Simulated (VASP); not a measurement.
Computed with PBE GGA, VASP's PBE PAW potentials (set 64) (plane waves; VASP).

VASP input:

File POSCAR:
```
Rh
1
    0.0000000000     1.8805890000     1.9432850000
    1.9066420000     0.0000000000     1.9432850000
    1.9066420000     1.8805890000     0.0000000000
Rh
1
Direct
  0.0000000000   0.0000000000   0.0000000000
```

KPOINTS:
```
Automatic mesh
0
Gamma
15 15 15
0 0 0
```

**INCAR**
```
ALGO = Normal   ! blocked Davidson
ISMEAR = 0   ! Gaussian
NELM = 100   ! most electronic steps
LWAVE = .False.
EDIFF = 1E-6
LCHARG = .False.
SYSTEM = Rh
GGA = PE
NELECT = 14.98
PREC = Accurate
ISIF = 2   ! forces and stress, cell fixed
LREAL = .False.
ENCUT = 400   ! plane-wave cut-off (eV)
SIGMA = 0.05   ! width (eV)
LASPH = .True.   ! aspherical one-centre terms
LMAXMIX = 4
```

POTCAR, in this order: Rh_pv (PBE.64 set). Program: vasp_std.

The run wrote:

OSZICAR:
```
       N       E                     dE             d eps       ncg     rms          rms(c)
DAV:   1     0.950296681900E+02    0.95030E+02   -0.81957E+03 11469   0.120E+03
DAV:   2    -0.677628400535E+01   -0.10181E+03   -0.97458E+02 11650   0.344E+02
DAV:   3    -0.800511321346E+01   -0.12288E+01   -0.12241E+01 13025   0.432E+01
DAV:   4    -0.801246559897E+01   -0.73524E-02   -0.73517E-02 12265   0.346E+00
DAV:   5    -0.801257865436E+01   -0.11306E-03   -0.11305E-03 12987   0.400E-01    0.981E+00
DAV:   6    -0.750401188045E+01    0.50857E+00   -0.12052E+00 11756   0.163E+01    0.332E+00
DAV:   7    -0.748779285706E+01    0.16219E-01   -0.19422E-02 12710   0.176E+00    0.163E+00
DAV:   8    -0.748411794445E+01    0.36749E-02   -0.29952E-03 11789   0.861E-01    0.170E-01
DAV:   9    -0.748402043518E+01    0.97509E-04   -0.59486E-05 12893   0.120E-01    0.171E-02
DAV:  10    -0.748402433814E+01   -0.39030E-05   -0.30070E-06 12127   0.250E-02    0.214E-03
DAV:  11    -0.748402438756E+01   -0.49420E-07   -0.18290E-07  6460   0.621E-03
   1 F= -.74840244E+01 E0= -.74830522E+01  d E =-.194447E-02
```

### OUTCAR
```
------------------------ aborting loop because EDIFF is reached ----------------------------------------
  FORCE on cell =-STRESS in cart. coord.  units (eV):
  Direction    XX          YY          ZZ          XY          YZ          ZX
  --------------------------------------------------------------------------------------
  Total       -0.2412651      0.0424966     -0.6727666      0.0000000      0.0000000      0.0000000
  in kB      -27.7380233      4.8857965    -77.3473574      0.0000000      0.0000000      0.0000000
  external PRESSURE =     -33.3998614 kB  Pullay stress =       0.0000000 kB
  volume of cell :       13.94
      direct lattice vectors                 reciprocal lattice vectors
     0.000000000  1.880589000  1.943285000    -0.262241155  0.265874149  0.257296279
     1.906642000  0.000000000  1.943285000     0.262241155 -0.265874149  0.257296279
     1.906642000  1.880589000  0.000000000     0.262241155  0.265874149 -0.257296279
 POSITION                                       TOTAL-FORCE (eV/Angst)
 -----------------------------------------------------------------------------------
      0.00000      0.00000      0.00000         0.000000      0.000000      0.000000
 -----------------------------------------------------------------------------------
    total drift:                                0.000000     -0.000000     -0.000000
  FREE ENERGIE OF THE ION-ELECTRON SYSTEM (eV)
  ---------------------------------------------------
  free  energy   TOTEN  =        -7.4840243876 eV

  energy  without entropy=       -7.4820799210  energy(sigma->0) =       -7.48305215
```
(Selected blocks of OUTCAR.)

NELECT = 14.98 leaves the cell 0.02 electrons short of neutral, with a uniform compensating background. Its total energy and pressure therefore depend on the zero chosen for the average potential, and aren't those of neutral Rh. VASP also warned of serious problems in the charge mixing (BRMIX) at the fifth step, though the run went on to converge.

The compound is Rh in the fcc structure. The cell was not relaxed at this level: it is strained from cubic to face-centred orthorhombic, with its one atom on the lattice site. The run is one of a series of settings (ISMEAR = 0, NELECT = 14.98, SIGMA = 0.05 against the base run), some of them coarse on purpose.
